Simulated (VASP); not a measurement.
# LiGa (Fd-3m) in VASP: electric field gradients with PBEsol

Aim: the electric field gradients of LiGa with PBEsol.

All numbers are computed with VASP 6.6.1; they aren't measurements. Logs are shortened: lines on timing, memory, paths and dates and some standing lists are left out, and cuts for length are marked.

## 1. The cell of the first run

It takes space group Fd-3m (No. 227, cubic). Conventional cell: a = 6.153 Å, b = 6.153 Å, c = 6.153 Å, α = 90.00°, β = 90.00°, γ = 90.00°. Li (site symmetry -43m) has 4 Li at 2.66 Å and 10 Ga at 2.66 to 3.08 Å within 3.5 Å. Within 3.5 Å of Ga (site symmetry -43m) lie 10 Li at 2.66 to 3.08 Å and 4 Ga at 2.66 Å.

## 2. Electric field gradients, PBEsol

INCAR reads:

```
SYSTEM = LiGa
  PREC = Accurate
  ENCUT = 520
  EDIFF = 1E-8
  ISMEAR = -1
  SIGMA = 0.05
  LREAL = .FALSE.
  LASPH = .TRUE.
  NELM = 60
  ALGO = Normal
  ISIF = 2
  LWAVE = .FALSE.
  LCHARG = .FALSE.
  GGA = PS
  LEFG = .TRUE.
  NBANDS = 24
```

KPOINTS reads:

```
regular mesh
0
G
  10 10 10
  0 0 0
```

POSCAR reads:

```
LiGa
1.0
    0.0000000000      3.0764481592      3.0764481592
    3.0764481592      0.0000000000      3.0764481592
    3.0764481592      3.0764481592      0.0000000000
Li Ga
2 2
Direct
    0.5000000000      0.5000000000      0.5000000000
    0.7500000000      0.7500000000      0.7500000000
    0.0000000000      0.0000000000      0.0000000000
    0.2500000000      0.2500000000      0.2500000000
```

Potentials or basis: VASP PAW PBE potentials, release 64 (Li_sv, Ga_d).

The run is started by

```bash
cat potpaw_PBE.64/Li_sv/POTCAR potpaw_PBE.64/Ga_d/POTCAR > POTCAR
mpirun -np 1 vasp_std > vasp.out
```

OUTCAR:

```text
SYSTEM = LiGa
   PREC = Accurate
   ENCUT = 520
   EDIFF = 1E-8
   ISMEAR = -1
   LREAL = .FALSE.
   LASPH = .TRUE.
   NELM = 60
   ISIF = 2
   GGA = PS

 ion  position               nearest neighbor table
   1  0.500  0.500  0.500-   4 2.66   4 2.66   4 2.66   4 2.66
   2  0.750  0.750  0.750-   3 2.66   3 2.66   3 2.66   3 2.66
   3  0.000  0.000  0.000-   2 2.66   2 2.66   2 2.66   2 2.66   4 2.66   4 2.66   4 2.66   4 2.66

   4  0.250  0.250  0.250-   3 2.66   3 2.66   3 2.66   1 2.66   3 2.66   1 2.66   1 2.66   1 2.66

  LATTYP: Found a face centered cubic cell.
 ALAT       =     6.1528963184

  Lattice vectors:

 A1 = (   0.0000000000,   3.0764481592,   3.0764481592)
 A2 = (   3.0764481592,   0.0000000000,   3.0764481592)
 A3 = (   3.0764481592,   3.0764481592,   0.0000000000)

Analysis of symmetry for initial positions (statically):
=====================================================================
 Subroutine PRICEL returns:
 Original cell was already a primitive cell.

 Routine SETGRP: Setting up the symmetry group for a
 face centered cubic supercell.

 Subroutine GETGRP returns: Found 48 space group operations
 (whereof 24 operations were pure point group operations)
 out of a pool of 48 trial point group operations.

The static configuration has the point symmetry T_d .
 The point group associated with its full space group is O_h .

Analysis of symmetry for dynamics (positions and initial velocities):
=====================================================================
 Subroutine PRICEL returns:
 Original cell was already a primitive cell.

 Routine SETGRP: Setting up the symmetry group for a
 face centered cubic supercell.

 Subroutine GETGRP returns: Found 48 space group operations
 (whereof 24 operations were pure point group operations)
 out of a pool of 48 trial point group operations.

The dynamic configuration has the point symmetry T_d .
 The point group associated with its full space group is O_h .

 Subroutine INISYM returns: Found 48 space group operations
 (whereof 24 operations are pure point group operations),
 and found     1 'primitive' translations

----------------------------------------------------------------------------------------

                                     Primitive cell

  volume of cell :      58.2343

  direct lattice vectors                    reciprocal lattice vectors
     0.000000000  3.076448159  3.076448159    -0.162525085  0.162525085  0.162525085
     3.076448159  0.000000000  3.076448159     0.162525085 -0.162525085  0.162525085
     3.076448159  3.076448159  0.000000000     0.162525085  0.162525085 -0.162525085

  length of vectors
     4.350754711  4.350754711  4.350754711     0.281501706  0.281501706  0.281501706

  position of ions in fractional coordinates (direct lattice)
     0.500000000  0.500000000  0.500000000
     0.750000000  0.750000000  0.750000000
     0.000000000  0.000000000  0.000000000
     0.250000000  0.250000000  0.250000000

  ion indices of the primitive-cell ions
   primitive index   ion index
                 1           1
                 2           2
                 3           3
                 4           4

----------------------------------------------------------------------------------------

 KPOINTS: regular mesh

Automatic generation of k-mesh.
 Grid dimensions read from file:
 generate k-points for:   10   10   10

 Generating k-lattice:

  Cartesian coordinates                     Fractional coordinates (reciprocal lattice)
    -0.016252509  0.016252509  0.016252509     0.100000000  0.000000000  0.000000000
     0.016252509 -0.016252509  0.016252509     0.000000000  0.100000000  0.000000000
     0.016252509  0.016252509 -0.016252509     0.000000000  0.000000000  0.100000000

  Length of vectors
     0.028150171  0.028150171  0.028150171
[... 39 lines left out ...]
   dimension x,y,z NGX =    32 NGY =   32 NGZ =   32
   dimension x,y,z NGXF=    64 NGYF=   64 NGZF=   64
   ions per type =               2   2
   NGX,Y,Z   is equivalent  to a cutoff of  12.23, 12.23, 12.23 a.u.
   NGXF,Y,Z  is equivalent  to a cutoff of  24.45, 24.45, 24.45 a.u.
 SYSTEM =  LiGa
   PREC   = accura    normal or accurate (medium, high low for compatibility)
   ISTART =      0    job   : 0-new  1-cont  2-samecut
   ICHARG =      2    charge: 1-file 2-atom 10-const
   ISPIN  =      1    spin polarized calculation?
   LNONCOLLINEAR =      F non collinear calculations
   LSORBIT =      F    spin-orbit coupling
   LASPH  =      T    aspherical Exc in radial PAW
   ENCUT  =  520.0 eV  38.22 Ry    6.18 a.u.   8.09  8.09  8.09*2*pi/ulx,y,z
   NELM   =     60;   NELMIN=  2; NELMDL= -5     # of ELM steps
   EDIFF  = 0.1E-07   stopping-criterion for ELM
   LREAL  =      F    real-space projection
   EDIFFG = 0.1E-06   stopping-criterion for IOM
   NSW    =      0    number of steps for IOM
   IBRION =     -1    ionic relax: 0-MD 1-quasi-New 2-CG
   NFREE  =      0    steps in history (QN), initial steepest desc. (CG)
   ISIF   =      2    stress and relaxation
   ISYM   =      2    0-nonsym 1-usesym 2-fastsym
   POTIM  = 0.5000    time-step for ionic-motion
   TEBEG  =    0.0;   TEEND  =   0.0 temperature during run
   PSTRESS=    0.0 pullay stress
   NELECT =      32.0000    total number of electrons
   NUPDOWN=      -1.0000    fix difference up-down
   EMIN   =  10.00;   EMAX   =-10.00  energy-range for DOS
   EFERMI =   0.00;   METHOD = LEGACY
   ISMEAR =    -1;   SIGMA  =   0.05  broadening in eV -4-tet -1-fermi 0-gaus
   EFERMI_NEDOS =   21; number of points for ismear=-14 and -15
   IALGO  =     38    algorithm
   IMIX   =      4    mixing-type and parameters
     AMIX     =   0.40;   BMIX     =  1.00
     AMIX_MAG =   1.60;   BMIX_MAG =  1.00
  volume/ion in A,a.u.               =      14.56        98.25
  Fermi-wavevector in a.u.,A,eV,Ry     =   1.340907  2.533946 24.463694  1.798031
  Thomas-Fermi vector in A             =   2.469182
   LORBIT       =      0    0 simple, 1 ext, 2 COOP (PROOUT), +10 PAW based schemes
   GGA     = PS    functional components
   LHFCALC =     F    Hartree Fock is set to
   AEXX    =    0.0000 exact exchange contribution
   IVDW    =     0    specifies the selected vdW correction
   LEPSILON=     F    determine dielectric tensor
   LRPA    =     F    only Hartree local field effects (RPA)
 non-spin polarized calculation
  energy-cutoff  :      520.00
  volume of cell :       58.23
 maximum number of plane-waves:      1596
   NGX = 17   NGY = 17   NGZ = 17

 number of electron      31.9999967 magnetization

 Free energy of the ion-electron system (eV)
  ---------------------------------------------------
  ext. energy  EPLUGINS =         0.00000000
  ---------------------------------------------------
  free energy    TOTEN  =       -12.00580473 eV

  energy without entropy =      -11.99956544  energy(sigma->0) =      -12.00268509

 E-fermi :   5.5131     XC(G=0): -10.2820

 val. band max:        5.5128624735   @ k =   0.5000   0.5000   0.0000
 cond. band min:       5.5372281528   @ k =   0.4000   0.4000   0.0000
 fundamental gap:      0.0243656793
 Fermi energy:         5.5130761727

 k-point     1 :       0.0000    0.0000    0.0000
  band No.  band energies     occupation
      1     -41.1764      2.00000
      2     -41.1185      2.00000
      3     -10.0797      2.00000
      4     -10.0797      2.00000
      5     -10.0797      2.00000
      6     -10.0559      2.00000
[... 637 lines left out ...]
     23      14.1837      0.00000
     24      15.1313      0.00000

 [... further k-points ...]

------------------------ aborting loop because EDIFF is reached ----------------------------------------

  FORCE on cell =-STRESS in cart. coord.  units (eV):
  Direction    XX          YY          ZZ          XY          YZ          ZX
  --------------------------------------------------------------------------------------
  -------------------------------------------------------------------------------------
  Total        0.0011173      0.0011173      0.0011173     -0.0000000     -0.0000000     -0.0000000
  in kB        0.0307387      0.0307387      0.0307387     -0.0000000     -0.0000000     -0.0000000
  external PRESSURE =       0.0307387 kB  Pullay stress =       0.0000000 kB

 VOLUME and BASIS-vectors are now :
 -----------------------------------------------------------------------------
  energy-cutoff  :      520.00
  volume of cell :       58.23
      direct lattice vectors                 reciprocal lattice vectors
     0.000000000  3.076448159  3.076448159    -0.162525085  0.162525085  0.162525085
     3.076448159  0.000000000  3.076448159     0.162525085 -0.162525085  0.162525085
     3.076448159  3.076448159  0.000000000     0.162525085  0.162525085 -0.162525085

 POSITION                                       TOTAL-FORCE (eV/Angst)
 -----------------------------------------------------------------------------------
      3.07645      3.07645      3.07645        -0.000000      0.000000     -0.000000
      4.61467      4.61467      4.61467        -0.000000      0.000000      0.000000
      0.00000      0.00000      0.00000        -0.000000     -0.000000      0.000000
      1.53822      1.53822      1.53822         0.000000      0.000000     -0.000000
 -----------------------------------------------------------------------------------
    total drift:                               -0.000000      0.000000      0.000000

  FREE ENERGIE OF THE ION-ELECTRON SYSTEM (eV)
  ---------------------------------------------------
  free  energy   TOTEN  =       -12.0058047299 eV

  energy  without entropy=      -11.9995654410  energy(sigma->0) =      -12.00268509

 Electric field gradients (V/A^2)
---------------------------------------------------------------------
 ion       V_xx      V_yy      V_zz      V_xy      V_xz      V_yz
---------------------------------------------------------------------
   1       0.000    -0.000     0.000     0.007     0.007     0.007
   2      -0.000    -0.000     0.000     0.007     0.007     0.007
   3       0.000     0.000     0.000    -0.000    -0.000    -0.000
   4       0.000    -0.000     0.000    -0.000    -0.000    -0.000
---------------------------------------------------------------------

 Electric field gradients after diagonalization (V/A^2)
 (convention: |V_zz| > |V_xx| > |V_yy|)
----------------------------------------------------------------------
 ion       V_xx      V_yy      V_zz     asymmetry (V_yy - V_xx)/ V_zz
----------------------------------------------------------------------
   1      -0.007    -0.007     0.013       0.000
   2      -0.007    -0.007     0.013       0.000
   3       0.000     0.000    -0.000       0.000
   4       0.000     0.000    -0.000       0.000
----------------------------------------------------------------------

           NMR quadrupolar parameters

 Cq : quadrupolar parameter    Cq=e*Q*V_zz/h
 eta: asymmetry parameters     (V_yy - V_xx)/ V_zz
 Q  : nuclear electric quadrupole moment in mb (millibarn)
----------------------------------------------------------------------
 ion       Cq(MHz)       eta       Q (mb)
----------------------------------------------------------------------
   1       0.000       0.000       1.000
   2       0.000       0.000       1.000
   3      -0.000       0.000       1.000
   4      -0.000       0.000       1.000
----------------------------------------------------------------------
```

Wall time 88 s (1 thread of Intel Xeon 8259CL, shared host); peak memory 0.21 GiB.

Results:

```yaml
Free_energy: -12.0058 eV
Band_gap_on_the_k_mesh: zero (bands 16 and 17 overlap by 0.50 eV)
Largest_electric_field_gradient_by_atom: zero within the noise of the run
```

Caveat: the cutoff is under 1.25 times the usual one of these potentials, so pressure, stress and relaxed cells hold a basis-set (Pulay) error; the PAW data sets were made with another functional, which shifts forces and pressure a little.
